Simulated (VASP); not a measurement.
Given:

```yaml
crystal:
  lattice:
    - [4.25927, 0.00000, 0.00000]
    - [-2.12964, 3.68864, 0.00000]
    - [0.00000, 0.00000, 43.06701]
  atoms:
    - { symbol: Cd, position: [0.33333, 0.66667, 0.25000] }
    - { symbol: Cd, position: [0.66667, 0.33333, 0.75000] }
    - { symbol: Cd, position: [0.00000, 0.00000, 0.41670] }
    - { symbol: Cd, position: [0.00000, 0.00000, 0.58330] }
    - { symbol: Cd, position: [0.00000, 0.00000, 0.08340] }
    - { symbol: Cd, position: [0.00000, 0.00000, 0.91660] }
    - { symbol: I, position: [0.66667, 0.33333, 0.37710] }
    - { symbol: I, position: [0.33333, 0.66667, 0.62290] }
    - { symbol: I, position: [0.33333, 0.66667, 0.12310] }
    - { symbol: I, position: [0.66667, 0.33333, 0.87690] }
    - { symbol: I, position: [0.33333, 0.66667, 0.95640] }
    - { symbol: I, position: [0.66667, 0.33333, 0.04360] }
    - { symbol: I, position: [0.66667, 0.33333, 0.54370] }
    - { symbol: I, position: [0.33333, 0.66667, 0.45630] }
    - { symbol: I, position: [0.33333, 0.66667, 0.78970] }
    - { symbol: I, position: [0.66667, 0.33333, 0.21030] }
    - { symbol: I, position: [0.00000, 0.00000, 0.71040] }
    - { symbol: I, position: [0.00000, 0.00000, 0.28960] }
```

Method: PBE GGA, VASP's PBE PAW potentials (set 64) (plane waves; VASP). Settings: LREAL = Auto, 300 eV cut-off, 5×5×1 Γ-centred mesh, Fermi-Dirac smearing of 0.050 eV, potentials Cd I.

At this cut-off the stress carries a Pulay error, which pulls relaxed volumes low.

Task: Give the stress tensor in GPa (positive for a compressed cell).

Result: 
```
1.53  0.00  0.00
0.00  1.53  0.00
0.00  0.00  1.32
```
The pressure is its mean diagonal, 1.46 GPa.

The structure comes from a computed database's CdI2 entry; how it stands against other phases isn't given here. The cell was not relaxed at this level.
